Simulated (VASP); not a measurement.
# MoSeO with RPBE: from relaxation to properties, part 2 of 3

What structure does MoSeO take at this level, and what are its properties? The cell is invented: it takes the structure of a Materials Project entry for MoSe2 (space group 160 there), with some of its atoms replaced by other elements, volume scaled by an estimate. It may not be a known or stable phase.

VASP 6.6.1; RPBE; plane waves and PAW (Mo_sv, Se, O); invented cell.

Still holding for the runs below: The bonds form layers, held to each other by dispersion, which RPBE lacks, so the spacing between them is unreliable.

So far. Step 2 (Rough relaxation of the start cell): It ends with a largest force of 0.025 eV/Å and a pressure of 0.16 GPa. The relaxed cell has a = 3.084, c = 19.947 Å (conventional setting).

**3. Relaxing cell and atoms (RPBE)**

Properties are meant for the cell that this level of theory prefers, so cell and atoms are relaxed first (ISIF = 3) until forces and stress are small; EDIFFG sets the threshold.

INCAR

```
SYSTEM = MoSeO
PREC = Accurate
ENCUT = 520
EDIFF = 1E-06
NELM = 100
ISMEAR = -1
SIGMA = 0.05
LREAL = .FALSE.
ALGO = Normal
GGA = RP
NBANDS = 19
LORBIT = 11
LWAVE = .FALSE.
LCHARG = .FALSE.
IBRION = 2
NSW = 60
ISIF = 3
EDIFFG = -0.01
```

POSCAR

```
MoSeO
1.0
    1.5418063790      0.8901623480      6.6490109574
   -1.5418063790      0.8901623480      6.6490109574
    0.0000000000     -1.7803246960      6.6490109574
Mo Se O
1 1 1
Direct
    0.6774353213      0.6774353213      0.6774353213
    0.2551585669      0.2551585669      0.2551585669
    0.4010731118      0.4010731118      0.4010731118
```

KPOINTS

```
Automatic mesh
0
Gamma
10 10 10
0 0 0
```

The projector-augmented-wave data sets are Mo_sv, Se and O (PBE family, release 64).

The run is started by

```sh
$ mpirun -np 1 vasp_std
```

What it wrote:

```text
[banner, memory and clock lines left out]
running    1 mpi-ranks, on    1 nodes
 distrk:  each k-point on    1 cores,    1 groups
 distr:  one band on    1 cores,    1 groups

 POSCAR found type information on POSCAR MoSeO
 POSCAR found :  3 types and       3 ions
 [... a notice as in an earlier step ...]

 LDA part: xc-table for (Slater+PW92), standard interpolation
 POSCAR, INCAR and KPOINTS ok, starting setup
 FFT: planning ... GRIDC
 FFT: planning ... GRID_SOFT
 FFT: planning ... GRID
 WAVECAR not read
 entering main loop
       N       E                     dE             d eps       ncg     rms          rms(c)
DAV:   1     0.216034099794E+03    0.21603E+03   -0.15381E+04  4528   0.129E+03
DAV:   2    -0.157250774960E+02   -0.23176E+03   -0.22693E+03  5402   0.351E+02
DAV:   3    -0.245607150315E+02   -0.88356E+01   -0.87412E+01  5119   0.679E+01
DAV:   4    -0.246478604142E+02   -0.87145E-01   -0.87090E-01  5232   0.703E+00
DAV:   5    -0.246486285865E+02   -0.76817E-03   -0.76813E-03  5146   0.642E-01    0.235E+01
DAV:   6    -0.223834937463E+02    0.22651E+01   -0.23465E+01  4753   0.344E+01    0.790E+00
DAV:   7    -0.217123326187E+02    0.67116E+00   -0.83521E+00  4766   0.182E+01    0.639E+00
DAV:   8    -0.215610560818E+02    0.15128E+00   -0.94450E-01  4714   0.701E+00    0.102E+00
DAV:   9    -0.215575537059E+02    0.35024E-02   -0.62068E-02  5373   0.163E+00    0.421E-01
DAV:  10    -0.215570270628E+02    0.52664E-03   -0.77734E-03  4827   0.669E-01    0.185E-01
DAV:  11    -0.215574680217E+02   -0.44096E-03   -0.20937E-03  4564   0.377E-01    0.611E-02
DAV:  12    -0.215574358617E+02    0.32160E-04   -0.31760E-04  5385   0.134E-01    0.199E-02
DAV:  13    -0.215574616333E+02   -0.25772E-04   -0.61447E-05  4528   0.566E-02    0.102E-02
DAV:  14    -0.215574687656E+02   -0.71323E-05   -0.12171E-05  4734   0.272E-02    0.549E-03
DAV:  15    -0.215574688280E+02   -0.62486E-07   -0.28231E-06  3998   0.130E-02
   1 F= -.21557469E+02 E0= -.21557466E+02  d E =-.215575E+02
 curvature:   0.00 expect dE= 0.000E+00 dE for cont linesearch  0.000E+00
 trial: gam= 0.00000 g(F)=  0.251E-04 g(S)=  0.435E-03 ort = 0.000E+00 (trialstep = 0.100E+01)
 search vector abs. value=  0.460E-03
 bond charge predicted
       N       E                     dE             d eps       ncg     rms          rms(c)
DAV:   1    -0.215629192165E+02   -0.54505E-02   -0.13157E-01  4660   0.355E+00    0.713E-01
DAV:   2    -0.215587944020E+02    0.41248E-02   -0.35730E-02  4687   0.131E+00    0.218E-01
DAV:   3    -0.215575718548E+02    0.12225E-02   -0.80803E-03  4555   0.456E-01    0.116E-01
DAV:   4    -0.215573513280E+02    0.22053E-03   -0.13282E-03  5037   0.296E-01    0.442E-02
DAV:   5    -0.215573366273E+02    0.14701E-04   -0.78814E-05  5014   0.683E-02    0.320E-02
DAV:   6    -0.215573346960E+02    0.19313E-05   -0.25567E-05  4863   0.325E-02    0.904E-03
DAV:   7    -0.215573330779E+02    0.16181E-05   -0.43985E-06  4051   0.143E-02    0.217E-03
DAV:   8    -0.215573327440E+02    0.33389E-06   -0.61352E-07  2609   0.555E-03
   2 F= -.21557333E+02 E0= -.21557330E+02  d E =0.136084E-03
[... from here on, the cycles between the ionic steps are left out ...]
   3 F= -.21557554E+02 E0= -.21557551E+02  d E =-.851549E-04
   4 F= -.21557599E+02 E0= -.21557597E+02  d E =-.451121E-04
   5 F= -.21557694E+02 E0= -.21557691E+02  d E =-.139784E-03
   6 F= -.21557703E+02 E0= -.21557700E+02  d E =-.149514E-03
   7 F= -.21557729E+02 E0= -.21557726E+02  d E =-.174766E-03
   8 F= -.21557743E+02 E0= -.21557740E+02  d E =-.144721E-04
   9 F= -.21557785E+02 E0= -.21557782E+02  d E =-.559833E-04
  10 F= -.21557863E+02 E0= -.21557860E+02  d E =-.134734E-03
  11 F= -.21558011E+02 E0= -.21558008E+02  d E =-.282167E-03
  12 F= -.21558228E+02 E0= -.21558225E+02  d E =-.498988E-03
  13 F= -.21558408E+02 E0= -.21558405E+02  d E =-.678888E-03
 curvature: -15.35 expect dE=-0.812E-02 dE for cont linesearch -0.313E-05
 trial: gam= 1.32933 g(F)=  0.349E-04 g(S)=  0.494E-03 ort = 0.235E-04 (trialstep = 0.433E+00)
 search vector abs. value=  0.536E-02
 bond charge predicted
       N       E                     dE             d eps       ncg     rms          rms(c)
DAV:   1    -0.215600979701E+02   -0.16903E-02   -0.16316E-01  4408   0.320E+00    0.251E-01
DAV:   2    -0.215591028772E+02    0.99509E-03   -0.11748E-02  4537   0.703E-01    0.181E-01
DAV:   3    -0.215586962335E+02    0.40664E-03   -0.17678E-03  4756   0.262E-01    0.692E-02
DAV:   4    -0.215585551904E+02    0.14104E-03   -0.51525E-04  4921   0.156E-01    0.274E-02
DAV:   5    -0.215585467829E+02    0.84075E-05   -0.37891E-05  5248   0.431E-02    0.140E-02
DAV:   6    -0.215585440658E+02    0.27170E-05   -0.42885E-06  4891   0.142E-02    0.599E-03
DAV:   7    -0.215585433189E+02    0.74698E-06   -0.13193E-06  3432   0.932E-03
  14 F= -.21558543E+02 E0= -.21558541E+02  d E =-.135682E-03
 trial-energy change:   -0.000136  1 .order   -0.000138   -0.000242   -0.000033
 step:   0.5012(harm=  0.5012)  dis= 0.00471  next Energy=   -21.558548 (dE=-0.140E-03)
 reached required accuracy - stopping structural energy minimisation
```

Run time: 53 min. Hardware: 1 MPI rank of AMD EPYC 7R43, shared host; peak memory 0.53 GiB.

OUTCAR, selected parts (step 3):

```text
  LATTYP: Found a trigonal (rhomboedric) cell.
 ALAT       =     6.8832334428
 COS(alpha) =     0.8996529317

The static configuration has the point symmetry C_3v.

 Found    116 irreducible k-points:

   k-points           NKPTS =    116   k-points in BZ     NKDIM =    116   number of bands    NBANDS=     19

   dimension x,y,z NGX =    54 NGY =   54 NGZ =   54
   dimension x,y,z NGXF=   108 NGYF=  108 NGZF=  108

   ENCUT  =  520.0 eV  38.22 Ry    6.18 a.u.  12.80 12.80 12.80*2*pi/ulx,y,z

   NELECT =      26.0000    total number of electrons

 E-fermi :   5.4805

 k-point     1 :       0.0000    0.0000    0.0000
  band No.  band energies     occupation
    ...
      9       0.1938      2.00000
     10       1.8556      2.00000
     11       3.3885      2.00000
     12       3.3885      2.00000
     13       4.8945      1.99998
     14       6.9784      0.00000
     15       6.9784      0.00000
     16       7.9526      0.00000
     17       7.9526      0.00000
     18       9.0473      0.00000
    ...

 k-point     2 :       0.1000    0.0000   -0.0000
  band No.  band energies     occupation
    ...
      9       0.2647      2.00000
     10       1.8989      2.00000
     11       3.0562      2.00000
     12       3.2676      2.00000
     13       4.7774      2.00000
     14       6.8863      0.00000
     15       7.0510      0.00000
     16       7.3789      0.00000
     17       7.9304      0.00000
     18       9.4877      0.00000
    ...

  Total       -0.0166713     -0.0166713      0.0242039      0.0000000      0.0000000      0.0000000
  in kB       -0.4755672     -0.4755672      0.6904434      0.0000000      0.0000000      0.0000000
  external PRESSURE =      -0.0868970 kB  Pullay stress =       0.0000000 kB

  energy-cutoff  :      520.00
  volume of cell :       56.17
      direct lattice vectors                 reciprocal lattice vectors
     1.543320068  0.891036277  6.807143379     0.323976867  0.187048127  0.048968167
    -1.543320068  0.891036277  6.807143379    -0.323976867  0.187048127  0.048968167
     0.000000000 -1.782072554  6.807143379     0.000000000 -0.374096254  0.048968167

 POSITION                                       TOTAL-FORCE (eV/Angst)
 -----------------------------------------------------------------------------------
      0.00000     -0.00000     13.82977         0.000000     -0.000000      0.005671
      0.00000     -0.00000      5.24851        -0.000000      0.000000     -0.008530
      0.00000     -0.00000      8.15711         0.000000     -0.000000      0.002859
 -----------------------------------------------------------------------------------
    total drift:                               -0.000000      0.000001     -0.000596

  FREE ENERGIE OF THE ION-ELECTRON SYSTEM (eV)
  ---------------------------------------------------
  free  energy   TOTEN  =       -21.5585433189 eV

  energy  without entropy=      -21.5585381365  energy(sigma->0) =      -21.55854073

 total charge
# of ion       s       p       d       tot
------------------------------------------
    1        2.269   6.206   3.824  12.299
    2        1.489   2.331   0.074   3.894
    3        1.581   3.374   0.000   4.955
--------------------------------------------------
tot          5.340  11.911   3.897  21.149

[... 2 parts as in an earlier step ...]

[... 7 further parts left out ...]
```

CONTCAR:

```
MoSeO
   1.00000000000000
     1.5433200683916637    0.8910362770362117    6.8071433786129480
    -1.5433200683916637    0.8910362770362117    6.8071433786129480
     0.0000000000000000   -1.7820725540724240    6.8071433786129480
  Mo              Se              O
     1     1     1
Direct
     0.6772186040466920    0.6772186040466920    0.6772186040466920
     0.2570098438866175    0.2570098438866175    0.2570098438866175
     0.3994385520666962    0.3994385520666962    0.3994385520666962
```

The steps of the relaxation:

| step | energy less that of the first step (eV) | largest force (eV/Å) | pressure (GPa) | volume (Å³) |
| --- | --- | --- | --- | --- |
| 1 | 0.0000 | 0.0167 | 0.28 | 54.75 |
| 2 | 0.0001 | 0.0890 | -0.39 | 55.00 |
| 3 | -0.0001 | 0.0240 | 0.01 | 54.85 |
| 4 | -0.0001 | 0.0199 | 0.02 | 54.88 |
| 5 | -0.0002 | 0.0097 | 0.02 | 54.98 |
| 6 | -0.0002 | 0.0396 | 0.02 | 55.18 |
| 7 | -0.0003 | 0.0236 | 0.01 | 55.09 |
| 8 | -0.0003 | 0.0229 | 0.02 | 55.10 |
| 9 | -0.0003 | 0.0215 | 0.00 | 55.13 |
| 10 | -0.0004 | 0.0184 | -0.02 | 55.20 |
| 11 | -0.0005 | 0.0123 | -0.05 | 55.33 |
| 12 | -0.0008 | 0.0067 | -0.13 | 55.60 |
| 13 | -0.0009 | 0.0200 | -0.27 | 56.13 |
| 14 | -0.0011 | 0.0085 | -0.01 | 56.17 |

| conventional cell, symmetrised | before | after | change |
| --- | --- | --- | --- |
| a (Å) | 3.084 | 3.087 | +0.1 % |
| b (Å) | 3.084 | 3.087 | +0.1 % |
| c (Å) | 19.947 | 20.421 | +2.4 % |
| volume (Å³/atom) | 18.25 | 18.72 | +2.6 % |

The atoms that moved most (Å, as changes of fractional coordinates times the final cell):

| atom | dx | dy | dz | length |
| --- | --- | --- | --- | --- |
| Se2 | 0.000 | 0.000 | 0.038 | 0.038 |
| O3 | 0.000 | 0.000 | -0.033 | 0.033 |

Final coordinates:

```xyz
3
Lattice="1.5433 0.8910 6.8071 -1.5433 0.8910 6.8071 0.0000 -1.7821 6.8071" Properties=species:S:1:pos:R:3 pbc="T T T"
Mo    0.0000    0.0000   13.8298
Se    0.0000    0.0000    5.2485
O     0.0000    0.0000    8.1571
```

Numbers from this step:

| Property | Result |
| --- | --- |
| irreducible k-points | 116 |
| free energy (TOTEN) | -21.56 eV |
| Fermi energy | 5.481 eV |
| pressure | -0.008690 GPa |
| conduction bottom at k | -0.4, 0.3, 0 |
| SCF cycles over all ionic steps | 106 |
| gap on the k-mesh | 0.8688 eV |
| least direct gap on the k-mesh | 1.857 eV |

It ends with a largest force of 0.009 eV/Å and a pressure of -0.01 GPa.

**4. Second relaxation**

The basis stayed that of the start cell while the cell moved. A rerun from the cell reached resets it; the error of the finite cutoff stays.

INCAR is that of step 3.

POSCAR

```
MoSeO
1.0
    1.5433200684      0.8910362770      6.8071433786
   -1.5433200684      0.8910362770      6.8071433786
    0.0000000000     -1.7820725541      6.8071433786
Mo Se O
1 1 1
Direct
    0.6772186040      0.6772186040      0.6772186040
    0.2570098439      0.2570098439      0.2570098439
    0.3994385521      0.3994385521      0.3994385521
```

KPOINTS is that of step 3.

The run is started by

```sh
$ mpirun -np 1 vasp_std
```

What it wrote:

```text
[... set-up lines as in an earlier step ...]
 entering main loop
       N       E                     dE             d eps       ncg     rms          rms(c)
DAV:   1     0.213847873663E+03    0.21385E+03   -0.15315E+04  4576   0.129E+03
DAV:   2    -0.159680027246E+02   -0.22982E+03   -0.22513E+03  5413   0.349E+02
DAV:   3    -0.245755718509E+02   -0.86076E+01   -0.85134E+01  5134   0.670E+01
DAV:   4    -0.246648526096E+02   -0.89281E-01   -0.89199E-01  5274   0.701E+00
DAV:   5    -0.246656163888E+02   -0.76378E-03   -0.76374E-03  5176   0.632E-01    0.235E+01
DAV:   6    -0.223902237225E+02    0.22754E+01   -0.23612E+01  4771   0.344E+01    0.790E+00
DAV:   7    -0.217198547172E+02    0.67037E+00   -0.84402E+00  4744   0.183E+01    0.638E+00
DAV:   8    -0.215637288749E+02    0.15613E+00   -0.96515E-01  4690   0.707E+00    0.100E+00
DAV:   9    -0.215597784381E+02    0.39504E-02   -0.62977E-02  5376   0.164E+00    0.424E-01
DAV:  10    -0.215590837363E+02    0.69470E-03   -0.79301E-03  4826   0.675E-01    0.185E-01
DAV:  11    -0.215594304227E+02   -0.34669E-03   -0.21509E-03  4591   0.380E-01    0.617E-02
DAV:  12    -0.215593888578E+02    0.41565E-04   -0.32210E-04  5496   0.135E-01    0.201E-02
DAV:  13    -0.215594052307E+02   -0.16373E-04   -0.58991E-05  4558   0.566E-02    0.104E-02
DAV:  14    -0.215594096187E+02   -0.43880E-05   -0.11273E-05  4827   0.263E-02    0.560E-03
DAV:  15    -0.215594094570E+02    0.16172E-06   -0.28655E-06  3799   0.129E-02
   1 F= -.21559409E+02 E0= -.21559407E+02  d E =-.215594E+02
 curvature:   0.00 expect dE= 0.000E+00 dE for cont linesearch  0.000E+00
 trial: gam= 0.00000 g(F)=  0.584E-05 g(S)=  0.236E-04 ort = 0.000E+00 (trialstep = 0.100E+01)
 search vector abs. value=  0.294E-04
 bond charge predicted
       N       E                     dE             d eps       ncg     rms          rms(c)
DAV:   1    -0.215595051358E+02   -0.95517E-04   -0.39482E-03  4540   0.568E-01    0.528E-02
DAV:   2    -0.215594417608E+02    0.63375E-04   -0.36206E-04  4720   0.122E-01    0.322E-02
DAV:   3    -0.215594238387E+02    0.17922E-04   -0.84583E-05  4906   0.618E-02    0.160E-02
DAV:   4    -0.215594164033E+02    0.74355E-05   -0.23854E-05  4916   0.312E-02    0.496E-03
DAV:   5    -0.215594159703E+02    0.43292E-06   -0.16033E-06  3478   0.915E-03
   2 F= -.21559416E+02 E0= -.21559413E+02  d E =-.651334E-05
 trial-energy change:   -0.000007  1 .order   -0.000008   -0.000029    0.000014
 step:   0.6852(harm=  0.6852)  dis= 0.00019  next Energy=   -21.559420 (dE=-0.101E-04)
 bond charge predicted
       N       E                     dE             d eps       ncg     rms          rms(c)
DAV:   1    -0.215594268844E+02   -0.10481E-04   -0.39300E-04  4540   0.179E-01    0.167E-02
DAV:   2    -0.215594206550E+02    0.62294E-05   -0.35260E-05  4699   0.381E-02    0.101E-02
DAV:   3    -0.215594192036E+02    0.14514E-05   -0.81628E-06  4129   0.193E-02    0.500E-03
DAV:   4    -0.215594185160E+02    0.68759E-06   -0.23684E-06  2893   0.104E-02
   3 F= -.21559419E+02 E0= -.21559416E+02  d E =-.905902E-05
 curvature:  -0.34 expect dE=-0.193E-05 dE for cont linesearch -0.864E-07
 trial: gam= 0.28351 g(F)=  0.290E-05 g(S)=  0.272E-05 ort =-0.272E-05 (trialstep = 0.937E+00)
 search vector abs. value=  0.644E-05
 reached required accuracy - stopping structural energy minimisation
```

Wall time 18 min (1 MPI rank); peak memory 0.46 GiB.

(Continued in part 3 of 3.)

[Lines on the potential files, build, host, timing and source positions are cut from VASP's logs without a mark.]

[Logs are printed without paths, hosts, clocks, repeated set-up lines and the standing remarks that a program may print on its own settings, such as how far it seeks lower states.]

[Hosts, paths, dates, database ids (printed as entryN), source tags and the programs' standing remarks are cut or masked in the printed files.]

[A measured line is paired with the nearest computed mode of its activity, which favours agreement.]

[In band tables of VASP the shares of atoms and orbitals are scaled to a sum of 1 inside the atoms' spheres.]
